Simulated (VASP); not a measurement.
All values below come from PBE GGA, VASP's PBE PAW potentials (set 64) (plane waves; VASP).

Input for VASP

**INCAR**
```
SYSTEM = SrTe
PREC = Accurate
ENCUT = 520
EDIFF = 1E-6
NELM = 100
ALGO = Normal
LREAL = .FALSE.
LASPH = .TRUE.
ISMEAR = 0
SIGMA = 0.05
GGA = PE
LMAXMIX = 4
LWAVE = .FALSE.
LCHARG = .FALSE.
IBRION = 2
ISIF = 3
NSW = 60
EDIFFG = -0.01
```

KPOINTS:
```
K-points
0
Gamma
  6 6 6
```

File POSCAR:
```
SrTe
1
    0.0000000000     3.3624602351     3.3624602351
    3.3624602351    -0.0000000000     3.3624602351
    3.3624602351     3.3624602351     0.0000000000
Sr Te
1 1
Direct
  0.0000000000   0.0000000000   0.0000000000
  0.5000000000   0.5000000000   0.5000000000
```

POTCAR, in this order: Sr_sv Te (PBE.64 set). Program: vasp_std.

Output

### OSZICAR
```
       N       E                     dE             d eps       ncg     rms          rms(c)
DAV:   1     0.748908575587E+02    0.74891E+02   -0.70218E+03   384   0.116E+03
DAV:   2    -0.354488736568E+01   -0.78436E+02   -0.72133E+02   452   0.200E+02
DAV:   3    -0.811804975776E+01   -0.45732E+01   -0.45459E+01   520   0.464E+01
DAV:   4    -0.836243131266E+01   -0.24438E+00   -0.24420E+00   612   0.974E+00
DAV:   5    -0.836478695049E+01   -0.23556E-02   -0.23554E-02   512   0.103E+00    0.144E+01
DAV:   6    -0.826281070075E+01    0.10198E+00   -0.20721E-01   472   0.265E+00    0.868E+00
DAV:   7    -0.826834649473E+01   -0.55358E-02   -0.23364E-01   532   0.322E+00    0.983E-01
DAV:   8    -0.826759718477E+01    0.74931E-03   -0.26118E-02   480   0.812E-01    0.263E-01
DAV:   9    -0.826787988567E+01   -0.28270E-03   -0.93632E-04   488   0.234E-01    0.845E-02
DAV:  10    -0.826809208538E+01   -0.21220E-03   -0.16744E-04   464   0.933E-02    0.177E-02
DAV:  11    -0.826811832556E+01   -0.26240E-04   -0.26908E-05   488   0.351E-02    0.211E-02
DAV:  12    -0.826811944239E+01   -0.11168E-05   -0.23289E-06   508   0.939E-03    0.343E-03
DAV:  13    -0.826811944456E+01   -0.21696E-08   -0.34987E-07   304   0.354E-03
   1 F= -.82681194E+01 E0= -.82681194E+01  d E =-.826812E+01
```

OUTCAR:
```
------------------------ aborting loop because EDIFF is reached ----------------------------------------
  FORCE on cell =-STRESS in cart. coord.  units (eV):
  Direction    XX          YY          ZZ          XY          YZ          ZX
  --------------------------------------------------------------------------------------
  Total        0.0010535      0.0010535      0.0010535      0.0000000      0.0000000      0.0000000
  in kB        0.0221999      0.0221999      0.0221999      0.0000000      0.0000000      0.0000000
  external PRESSURE =       0.0221999 kB  Pullay stress =       0.0000000 kB
  volume of cell :       76.03
      direct lattice vectors                 reciprocal lattice vectors
     0.000000000  3.362460235  3.362460235    -0.148700643  0.148700643  0.148700643
     3.362460235  0.000000000  3.362460235     0.148700643 -0.148700643  0.148700643
     3.362460235  3.362460235  0.000000000     0.148700643  0.148700643 -0.148700643
 POSITION                                       TOTAL-FORCE (eV/Angst)
 -----------------------------------------------------------------------------------
      0.00000      0.00000      0.00000        -0.000000      0.000000      0.000000
      3.36246      3.36246      3.36246         0.000000      0.000000     -0.000000
 -----------------------------------------------------------------------------------
    total drift:                                0.000000      0.000000      0.000000
  FREE ENERGIE OF THE ION-ELECTRON SYSTEM (eV)
  ---------------------------------------------------
  free  energy   TOTEN  =        -8.2681194446 eV

  energy  without entropy=       -8.2681194446  energy(sigma->0) =       -8.26811944

 reached required accuracy - stopping structural energy minimisation
```
(Selected blocks of OUTCAR.)

The compound is SrTe in the rock salt structure. It was relaxed first. The start is the result of an earlier pass.
